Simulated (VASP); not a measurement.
K5Au: single point with PBE

The system is K5Au.

```xyz
6
Lattice="7.8602 0.0000 0.0000 -3.9301 6.8072 0.0000 0.0000 0.0000 7.6912" Properties=species:S:1:pos:R:3 pbc="T T T"
K     0.0000    4.5381    0.0000
K     3.9301    2.2691    0.0000
K     3.9301    0.0019    3.8456
K     1.9667    3.4027    3.8456
K     5.8936    3.4027    3.8456
Au    0.0000    0.0000    0.0000
```

```
Program                : VASP 6.6.1
Task                   : single point
Functional             : PBE
Potentials or basis    : VASP PAW PBE potentials, release 64 (K_sv, Au)
Cutoff                 : 520 eV
k mesh                 : 3 × 3 × 4
Occupations            : gaussian, width 0.1 eV
Spin                   : no spin polarisation
Dipole correction      : no
Further INCAR settings : ALGO = Fast; EDIFF = 1e-07; NBANDS = 37
```

| Item | Value |
| --- | --- |
| Pressure | 0.0 GPa |
| Largest force | 0.006 eV/Å |
| Band gap on the k mesh | zero (bands 28 and 29 overlap by 0.86 eV) |

Forces on the atoms (eV/Å):
```
K    0.000  0.000  0.000
K    0.000  0.000  0.000
K    0.000 -0.006  0.000
K   -0.005  0.003  0.000
K    0.005  0.003  0.000
Au   0.000  0.000  0.000
```

Levels at points of the mesh, in eV from the Fermi level:
| k point | band 26 | band 27 | band 28 | band 29 | band 30 | band 31 |
| --- | --- | --- | --- | --- | --- | --- |
| (0.00, 0.00, 0.00) | -2.23 | -0.91 | 0.67 | 0.91 | 1.17 | 1.20 |
| (0.00, 0.00, 0.50) | -2.09 | -1.44 | 0.35 | 1.06 | 1.40 | 1.40 |

Run time: 7.7 min on 1 thread of Oxide Virtual Turin-like Processor, on a shared host, peak memory 0.52 GiB.

Caveat: spin-orbit coupling is left out, which moves the levels of the heavy elements.
